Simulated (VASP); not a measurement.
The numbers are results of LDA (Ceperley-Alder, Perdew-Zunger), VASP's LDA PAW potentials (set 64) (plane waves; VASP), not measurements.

Input for VASP

**INCAR**
```
LASPH = T
NBANDS = 45
ALGO = Normal
SYSTEM = BaO2
EDIFF = 1E-7
NELM = 100
PREC = Accurate
LOPTICS = T
LWAVE = F
LREAL = F
SIGMA = 0.01
NEDOS = 1001   ! DOS grid
LMAXMIX = 4   ! l cut-off of mixed one-centre charges
ISMEAR = 0   ! Gaussian
CSHIFT = 0.1
LCHARG = F
ENCUT = 520   ! plane-wave cut-off (eV)
```

### POSCAR
```
BaO2
1
   -1.8836367106     1.8836367106     3.3561265719
    1.8836367106    -1.8836367106     3.3561265719
    1.8836367106     1.8836367106    -3.3561265719
Ba O
1 2
Direct
  0.0000000000   0.0000000000   0.0000000000
  0.3907005574   0.3907005574   0.0000000000
  0.6092994426   0.6092994426   0.0000000000
```

**KPOINTS**
```
Automatic mesh
0
Gamma
15 15 15
0 0 0
```

POTCAR, in this order: Ba_sv O (LDA.64 set). Program: vasp_std.

What VASP printed:

### OSZICAR
```
       N       E                     dE             d eps       ncg     rms          rms(c)
DAV:   1     0.111922083911E+03    0.11192E+03   -0.98851E+03 25928   0.466E+02
DAV:   2    -0.168982096590E+02   -0.12882E+03   -0.12229E+03 31414   0.147E+02
DAV:   3    -0.211352833933E+02   -0.42371E+01   -0.41909E+01 32138   0.213E+01
DAV:   4    -0.211651295864E+02   -0.29846E-01   -0.29838E-01 31029   0.189E+00
DAV:   5    -0.211651972623E+02   -0.67676E-04   -0.67675E-04 29990   0.844E-02    0.993E+00
DAV:   6    -0.196441066251E+02    0.15211E+01   -0.29900E+00 28763   0.580E+00    0.522E+00
DAV:   7    -0.195219500283E+02    0.12216E+00   -0.99844E-02 32269   0.128E+00    0.267E+00
DAV:   8    -0.194785155191E+02    0.43435E-01   -0.49327E-02 34459   0.934E-01    0.284E-01
DAV:   9    -0.194781742425E+02    0.34128E-03   -0.53895E-03 30192   0.229E-01    0.953E-02
DAV:  10    -0.194781568716E+02    0.17371E-04   -0.27305E-04 30802   0.583E-02    0.278E-02
DAV:  11    -0.194781734938E+02   -0.16622E-04   -0.21992E-05 30838   0.168E-02    0.109E-02
DAV:  12    -0.194781730534E+02    0.44043E-06   -0.28520E-06 30252   0.470E-03    0.177E-03
DAV:  13    -0.194781730677E+02   -0.14242E-07   -0.18005E-07 28757   0.161E-03
   1 F= -.19478173E+02 E0= -.19478173E+02  d E =-.620626E-28
 imaginary and real dielectric function
```

**OUTCAR**
```
------------------------ aborting loop because EDIFF is reached ----------------------------------------
  FORCE on cell =-STRESS in cart. coord.  units (eV):
  Direction    XX          YY          ZZ          XY          YZ          ZX
  --------------------------------------------------------------------------------------
  Total       -0.0130336     -0.0130336     -0.0079146      0.0000000     -0.0000000      0.0000000
  in kB       -0.4384117     -0.4384117     -0.2662229      0.0000000     -0.0000000      0.0000000
  external PRESSURE =      -0.3810154 kB  Pullay stress =       0.0000000 kB
  volume of cell :       47.63
      direct lattice vectors                 reciprocal lattice vectors
    -1.883636711  1.883636711  3.356126572     0.000000000  0.265443967  0.148981270
     1.883636711 -1.883636711  3.356126572     0.265443967  0.000000000  0.148981270
     1.883636711  1.883636711 -3.356126572     0.265443967  0.265443967  0.000000000
  FREE ENERGIE OF THE ION-ELECTRON SYSTEM (eV)
  ---------------------------------------------------
  free  energy   TOTEN  =       -19.4781730677 eV

  energy  without entropy=      -19.4781730677  energy(sigma->0) =      -19.47817307

 plasma frequency squared (from intraband transitions) (eV^2)
  --------------------------------------------------------------------------------------
       0.000       0.000      -0.000
       0.000       0.000       0.000
      -0.000      -0.000       0.000

 plasma frequency squared (from interband transitions, int dw w eps(2)(w)) (eV^2)
  --------------------------------------------------------------------------------------
     502.541       0.000       0.000      -0.000      -0.000       0.000
       0.000       0.000     502.541       0.000       0.000      -0.000
      -0.000      -0.000       0.000       0.000     521.317       0.000
```
(Selected blocks of OUTCAR.)

The dielectric response may not be converged in the k-mesh; for small gaps it tends to come out too large.

The structure comes from a computed database's BaO2 entry (I4/mmm); how it stands against other phases isn't given here. It was relaxed first, which changed the volume by -6 %.
